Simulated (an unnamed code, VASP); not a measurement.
# TePtS in two plane-wave programs, part 3 of 3

Wanted: the spread between two codes on one cell, functional and k mesh. The cell is taken from a series of runs on this material, whose earlier steps may have relaxed, scaled, displaced or heated it; both programs get it as it stands.

VASP 6.6.1 and the unnamed code.

So far: Set-up; VASP: zone-centre phonons, LDA.

## 3. The unnamed code: zone-centre phonons, LDA

Level of this step: the unnamed code beside VASP: Kohn-Sham DFT, plane waves, LDA (unnamed code).

The unnamed code runs on its default PAW (the set named soft_2) files.

The same cell, functional (in two slightly different forms) and mesh now go to the unnamed code, which takes its cutoff from its data sets.

The input, input.yaml:

```yaml
crystal:
  lattice:
    - [3.7317378042, 0.0, 0.0]
    - [-1.8658689021, 3.2317797387, 0.0]
    - [0.0, 0.0, 30.0]
  atoms:
    - { symbol: Pt, position: [0.0, 0.0, 0.3351372719] }
    - { symbol: S, position: [0.3333333333, 0.6666666667, 0.3740083472] }
    - { symbol: Te, position: [0.6666666667, 0.3333333333, 0.2875210475] }
  periodic: [true, true, false]
kpoints:
  mp_grid: { grid: [12, 12, 1] }
hamiltonian:
  xc: lda
scf:
  occupations: { method: fixed }
output:
  eigenvalues: true
phonons:
  method: dfpt
  dielectric: true
  raman: true
```

Run with:

```bash
> dft run input.yaml --threads 8 --pin off --max-ram 14336MiB --backend cpu --events-out ev --progress --plain --runs-dir out
```

Numbers of over 12 decimals in the logs are rounded to 6 here.

Output:

```text
Warning: phonons.dielectric: true without phonons.rigid_motions: the static dielectric tensor ε⁰ will be withheld (ε∞, Z* and the rows of modes are given); for a crystal or a slab, whose only rigid motions are the translations, set phonons.rigid_motions: translations
Engine: dft, aarch64-unknown-linux-gnu
Pseudopotentials: kind: paw
Pseudopotential: Pt, paw, valence charge 18, recommended cutoff 420 eV (normal), Pt.paw
Pseudopotential: S, paw, valence charge 6, recommended cutoff 420 eV (normal), S.paw
Pseudopotential: Te, paw, valence charge 16, recommended cutoff 420 eV (normal), Te.paw
Functional definition: SPW92
  exchange = slater_x
  correlation = pw_c
Crystal: 3 atoms, lattice volume = 361.805 Å³
Basis set: ecut = 420 eV, 7109 PW (Γ), exchange–correlation on 50×50×432 points (8 copies of the dense FFT grid, shifted against one another)
Bands: 24, of which v1, the nominal top of the filled ones, is band 20 counted from 1 (19 counted from 0)
Symmetry: 6 space group operations
k-points: 43 of 144 (irreducible under 2 space group operations, time reversal used)
Non-local potential: Pt, projectors of the file, l = 0: 3, l = 1: 2, l = 2: 2, l = 3: 1
Non-local potential: S, projectors of the file, l = 0: 2, l = 1: 2, l = 2: 2
Non-local potential: Te, projectors of the file, l = 0: 2, l = 1: 2, l = 2: 2, l = 3: 2
PAW form: soft (Blöchl's): semilocal exchange-correlation on the pseudo side does not see the compensation charge
PAW frozen core: Pt, regenerated for the run's functional, and the local potential with it (the file was generated under x = pbe(κ = 0.804, μ = 0.219515), c = pbe(β = 0.066725))
PAW frozen core: S, regenerated for the run's functional, and the local potential with it (the file was generated under x = pbe(κ = 0.804, μ = 0.219515), c = pbe(β = 0.066725))
PAW frozen core: Te, regenerated for the run's functional, and the local potential with it (the file was generated under x = pbe(κ = 0.804, μ = 0.219515), c = pbe(β = 0.066725))
PAW one-centre angular grid: Pt, 590 points (default); XC on 64 Gauss nodes
PAW one-centre angular grid: S, 110 points (default); XC on 64 Gauss nodes
PAW one-centre angular grid: Te, 590 points (default); XC on 64 Gauss nodes
Initial density: superposition of atomic densities (neutral atoms: chi_scale 0, normalization atom), corrected by the library's trained network
Initial wavefunctions: pseudopotential atomic-orbital guess
Functional: x = slater, c = lda
SCF iter   1: F=—  HF=-19942.424371 eV  |F-HF|=—  |Δ(HF+E_count)|=         —  Δρ=2.92e-3  dr2=5.86e-2  ethr=1.77e-3  ⟨swp⟩=8.3  Hψ=6172  notcnv=0  defer=85
preconditioner: auto → Resta (q_TF=auto, 1.890 Å⁻¹)  ε∞=2.2  [insulator: Δε(μ)=0.827 eV  Ē_g=8.515 eV  n_scr=18 (ndim 8)  ℏωp=9.2 eV  f_vac=0.783  ε∞_Penn≈2.2  vacuum switching on, ρ_ref=5.3e-3 e/Å³]
SCF iter   2: F=—  HF=-19942.431093 eV  |F-HF|=—  |Δ(HF+E_count)|=   6.72e-3  Δρ=2.22e-3  dr2=1.81e-1  ethr=1.46e-4  ⟨swp⟩=4.4  Hψ=2172  notcnv=0  defer=86
SCF iter   3: F=—  HF=-19942.417376 eV  |F-HF|=—  |Δ(HF+E_count)|=   1.37e-2  Δρ=1.21e-3  dr2=1.92e-2  ethr=1.46e-4  ⟨swp⟩=3.9  Hψ=1632  notcnv=0  defer=86
SCF iter   4: F=—  HF=-19942.416065 eV  |F-HF|=—  |Δ(HF+E_count)|=   1.31e-3  Δρ=4.56e-4  dr2=1.41e-3  ethr=4.81e-5  ⟨swp⟩=2.6  Hψ=1439  notcnv=0  defer=86
SCF iter   5: F=—  HF=-19942.416001 eV  |F-HF|=—  |Δ(HF+E_count)|=   6.41e-5  Δρ=1.78e-4  dr2=9.51e-5  ethr=3.53e-6  ⟨swp⟩=3.4  Hψ=2150  notcnv=0  defer=86
SCF iter   6: F=—  HF=-19942.416012 eV  |F-HF|=—  |Δ(HF+E_count)|=   1.08e-5  Δρ=1.01e-4  dr2=4.85e-5  ethr=2.38e-7  ⟨swp⟩=3.1  Hψ=2358  notcnv=0  defer=86
SCF iter   7: F=—  HF=-19942.416000 eV  |F-HF|=—  |Δ(HF+E_count)|=   1.19e-5  Δρ=3.26e-5  dr2=4.55e-6  ethr=1.21e-7  ⟨swp⟩=2.4  Hψ=1808  notcnv=0  defer=86
SCF iter   8: F=—  HF=-19942.415997 eV  |F-HF|=—  |Δ(HF+E_count)|=   2.69e-6  Δρ=6.03e-6  dr2=1.96e-7  ethr=1.14e-8  ⟨swp⟩=2.9  Hψ=2007  notcnv=0  defer=86
SCF iter   9: F=—  HF=-19942.416112 eV  |F-HF|=—  |Δ(HF+E_count)|=   1.14e-4  Δρ=1.74e-6  dr2=1.43e-8  ethr=4.91e-10  ⟨swp⟩=3.1  Hψ=2332  notcnv=0  defer=84
SCF iter  10: F=—  HF=-19942.416112 eV  |F-HF|=—  |Δ(HF+E_count)|=  2.29e-10  Δρ=3.72e-7  dr2=8.75e-10  ethr=3.59e-11  ⟨swp⟩=3.1  Hψ=2240  notcnv=0  defer=83
[...]
SCF iter  12: F=—  HF=-19942.416112 eV  |F-HF|=—  |Δ(HF+E_count)|=  4.00e-11  Δρ=1.01e-7  dr2=1.26e-10  ethr=1.00e-12  ⟨swp⟩=3.0  Hψ=1666  notcnv=0  defer=83
SCF iter  13: F=-19942.416112 eV  HF=-19942.416112 eV  |F-HF|=1.46e-11  |Δ(HF+E_count)|=  2.55e-11  Δρ=2.10e-8  dr2=4.46e-12  ethr=1.00e-12  ⟨swp⟩=24.5  Hψ=10477  notcnv=0
SCF 1 converged in 13 iterations: F = -19942.416112 eV  dr2 = 4.46e-12
  greatest PAW one-centre occupation: 1.000 electrons in one spin orbital (limit 2), on the Pt atom at site 0 (counted from 0), in its partial waves of l = 0
DFPT response loops at Γ: preconditioner auto → none (the input reference at scf.mixing.eps_inf says where Resta's filter doesn't serve); β = 0.50; Broyden in place of MSR1
── the response to a field inside a basis, on 16×16×2 k-points: an SCF that follows is theirs, and a resumed run solves both again ──
Bands: 21, of which v1, the nominal top of the filled ones, is band 20 counted from 1 (19 counted from 0)
k-points: 136 of 512 (irreducible under 2 space group operations, time reversal used)
Initial density: handed on by an earlier stage of this run
Initial wavefunctions: pseudopotential atomic-orbital guess (no wavefunctions were taken with the density)
Eigensolver: Dense (136 Hₖ)
SCF iter   1: F=—  HF=-19942.406433 eV  |F-HF|=—  |Δ(HF+E_count)|=         —  Δρ=7.77e-5  dr2=4.60e-6  ethr=1.00e-1
preconditioner: auto → Resta (q_TF=auto, 1.890 Å⁻¹)  ε∞=3.1  [insulator: Δε(μ)=0.845 eV  Ē_g=6.359 eV  n_scr=18 (ndim 8)  ℏωp=9.2 eV  f_vac=0.782  ε∞_Penn≈3.1  vacuum switching on, ρ_ref=2.9e-3 e/Å³]
SCF iter   2: F=—  HF=-19942.406433 eV  |F-HF|=—  |Δ(HF+E_count)|=   3.15e-7  Δρ=3.93e-5  dr2=1.28e-6  ethr=1.15e-8
SCF iter   3: F=—  HF=-19942.406433 eV  |F-HF|=—  |Δ(HF+E_count)|=   4.39e-7  Δρ=1.27e-5  dr2=1.36e-6  ethr=3.21e-9
SCF iter   4: F=—  HF=-19942.406433 eV  |F-HF|=—  |Δ(HF+E_count)|=   1.96e-7  Δρ=2.27e-6  dr2=6.67e-8  ethr=3.21e-9
SCF iter   5: F=—  HF=-19942.406433 eV  |F-HF|=—  |Δ(HF+E_count)|=   1.20e-9  Δρ=1.55e-6  dr2=3.01e-8  ethr=1.67e-10
SCF iter   6: F=—  HF=-19942.406433 eV  |F-HF|=—  |Δ(HF+E_count)|=   1.48e-9  Δρ=5.89e-7  dr2=3.10e-9  ethr=7.52e-11
SCF iter   7: F=—  HF=-19942.406433 eV  |F-HF|=—  |Δ(HF+E_count)|=  1.53e-10  Δρ=1.33e-7  dr2=1.17e-10  ethr=7.76e-12
SCF iter   8: F=-19942.406433 eV  HF=-19942.406433 eV  |F-HF|=1.02e-10  |Δ(HF+E_count)|=  7.28e-11  Δρ=1.93e-8  dr2=4.11e-12  ethr=1.00e-12
SCF 1 converged in 8 iterations: F = -19942.406433 eV  dr2 = 4.11e-12
DFPT response loops at Γ: mixed as the last ones told, above
DFPT response loops at Γ: mixed as the last ones told, above
SCF converged after 13 iterations
Free energy (F): -19942.416112 eV
Harris-Foulkes:  -19942.416112 eV  (|F-HF|=1.46e-11)
Internal energy: -19942.416112 eV  (E = F + TS)
E sigma→0 (E₀):  -19942.416112 eV
Fermi energy:    -5.710465 eV
--- Per-component energies (eV) ---
  E_band       = -1218.425498
  E_kinetic    = 928.509952
  E_local      = -78842.834074  (includes V_loc(G=0)·N_el)
  E_nonlocal   = -69.173224
  E_hartree    = 38972.283951
  E_xc         = -480.841233
  E_vxc        = -495.821585  (∫ρ·V_xc dr)
  E_paw        = -14256.760329  (= ΣΔE_a)
  E_vpaw       = -683.674195  (= ΣTr[D̂ρ^β])
  E_aug_tail   = -0.000031  (compensation charges beyond the density's cutoff)
  E_ewald      = 33805.103147
  E_core_change = 1.295728  (= ΣΔE_core)
  E_smearing   = -0.000000  (= −TS)
  E_closure    = -0.000000  (closes the sum)
  Σ components = -19942.416112   (vs F -19942.416112, Δ=0.00e0)
--- Band table (eV; the first three rows and the last of 43) ---
  k-point 0: bands = [... 16 lower, -7.5130, -6.2166, -5.7563, -5.7563, -2.6725 (-2.6725°), -2.6725 (-2.6725°), -1.7946, -0.6717]
  k-point 1: bands = [... 16 lower, -7.5922, -6.3203, -5.7747, -5.7682, -3.2556, -2.8224, -1.5783, -0.4482]
  k-point 2: bands = [... 16 lower, -7.9100, -6.4605, -5.9038, -5.7290, -4.2100, -3.0867, -1.1285, -0.1365]
  k-point 42: bands = [... 16 lower, -8.4610, -7.7822, -7.4701, -6.2998, -4.7001, -3.5449, -0.4601, 0.7716]
  ° read free of the cell's end (the report's vacuum.weakly_bound_levels)
--- Phonons (Γ-DFPT): 6 representative perturbations + reference, on 43 of 144 k-points (Σ response iterations 29) ---
  k mesh reduced under 2 symmetry operations, with k and −k counted as one. Each operation leaves every solved perturbation unchanged. A smaller set is not considered because the run solves the response to a homogeneous field
  ASR residual: 2.638e-5 → 0.000e0 eV/Å²; symmetrization residual: 3.418e-5 eV/Å²
  ASR residual per site (eV/Å²): 2.64e-5 2.49e-5 1.94e-5
  Γ frequencies (cm⁻¹): 0.00 0.00 0.00 176.95 176.95 187.91 263.57 263.57 301.12
  ε∞ (high-frequency dielectric tensor):
        4.900028     0.000000     0.000000
        0.000000     4.900028     0.000000
        0.000000     0.000000     1.165923
  α∞ (the layer's polarisability for a field applied outside it; Å, Gaussian; ε∞ is over the cell's 30.000 Å):
        9.310630     0.000000     0.000000
        0.000000     9.310630     0.000000
        0.000000     0.000000     0.396112
  ε⁰ (static dielectric tensor): not given — the deck does not say what the cell's rigid motions are, and on a molecule in a box or a wire the rigid rotations would enter the sum over the modes at Γ. For a crystal or a slab, whose only rigid motions are the translations, set phonons.rigid_motions: translations.
  Born effective charges Z* (e; rows j = field, columns β = displacement):
    site 0:
         2.06972    0.00000    0.00000
         0.00000    2.06972    0.00000
         0.00000    0.00000   -0.03683
    site 1:
        -2.01574   -0.00000   -0.00000
        -0.00000   -2.01574   -0.00000
        -0.00000   -0.00000    0.00517
    site 2:
        -0.05398   -0.00000   -0.00000
        -0.00000   -0.05398   -0.00000
        -0.00000   -0.00000    0.03166
  Z* charge neutrality: 1.321e-3 e pre-enforcement
  solved inside a basis spanned on kpoints, on 16×16×2 k-points: ε∞ is read to err by 1.9e-2, Z* by 2.0e-2 e (field_mesh: kpoints solves on kpoints); Z* is corrected for what the basis lacks
  Raman tensors (in the event stream and the table raman_tensors.tsv): an entry may err by 2.3e1 Å², one of the second-order susceptibility by 1.1e1 pm/V (basis, points and sum rule); their sum over the sites missed zero by 1.703e-3 Å² ahead of its enforcement
  optical modes at Γ without the LO–TO term, one row a degenerate level:
      ω (cm⁻¹)  modes    IR ((D/Å)²/amu)  static Raman (Å⁴/amu)  depolarisation
        176.95      2             0.0360              2200.5825           0.750
        187.91      1             0.0003              2737.5671           0.122
        263.57      2             6.8262               933.3523           0.750
        301.12      1             0.0001              7510.9615           0.128
```

The job ended after 9.3 min (8 threads of Arm Neoverse V1, shared host; peak memory 3.5 GiB).

Reading the cycles: dr2 is the Hartree energy of the density residual (eV), the measure of convergence; HF is the Harris–Foulkes estimate of the energy, which meets the free energy F at convergence.

## 4. Side by side

Known differences besides the potentials themselves: the two LDA forms differ slightly; fixed occupations in the unnamed code, narrow Gaussian smearing in VASP; the unnamed code cuts the interaction across the vacuum, VASP repeats the sheet without a dipole correction; VASP's response is taken on the typed mesh, the unnamed code refines its own for the field response alone; the data sets hold 40 valence electrons in the unnamed code (on its default PAW (the set named soft_2) files) and 22 in VASP; the cutoff is 420 eV in the unnamed code and 500 eV in VASP; VASP's log shows a relativistic correction to its local exchange, the unnamed code's none. Total energies have different zeros and are not compared.

Compared:

```tsv
quantity	unnamed code	VASP	difference
optical mode 1 to 2 (cm⁻¹)	176.9	176.6	+0.21 %
optical mode 3 (cm⁻¹)	187.9	188.3	-0.20 %
optical mode 4 to 5 (cm⁻¹)	263.6	263.0	+0.21 %
optical mode 6 (cm⁻¹)	301.1	300.7	+0.12 %
```

Not compared: the dielectric constant (it scales with the vacuum, whose height the programs need not share). Modes are paired by rising frequency, not by their patterns, so a pair may set unlike modes beside each other; they are those without the splitting of longitudinal modes. Where the cell holds vacuum, a pressure given here is an average over it and none of the material.

## 5. Outcome

- r.m.s. difference of the optical zone-centre modes, each program's sorted by frequency (zone-centre phonons, LDA): 0.44 cm⁻¹

In words: The r.m.s. difference of the optical zone-centre modes, each program's sorted by frequency is 0.44 cm⁻¹ (zone-centre phonons, LDA). The data sets hold unlike numbers of valence electrons (40 in the unnamed code and 22 in VASP), so part of the differences may come from the potentials. Such differences can come from data sets, numerical settings and the points named under the comparisons, not from the functional's error against experiment.

[Lines on the potential files, build, host, timing and source positions are cut from VASP's logs without a mark.]

[Logs are printed without paths, hosts, clocks, repeated set-up lines and the standing remarks that a program may print on its own settings, such as how far it seeks lower states.]

[Hosts, paths, dates, database ids (printed as entryN), source tags and the programs' standing remarks are cut or masked in the printed files.]

[VASP runs that did not converge can be left out without a line of their own.]
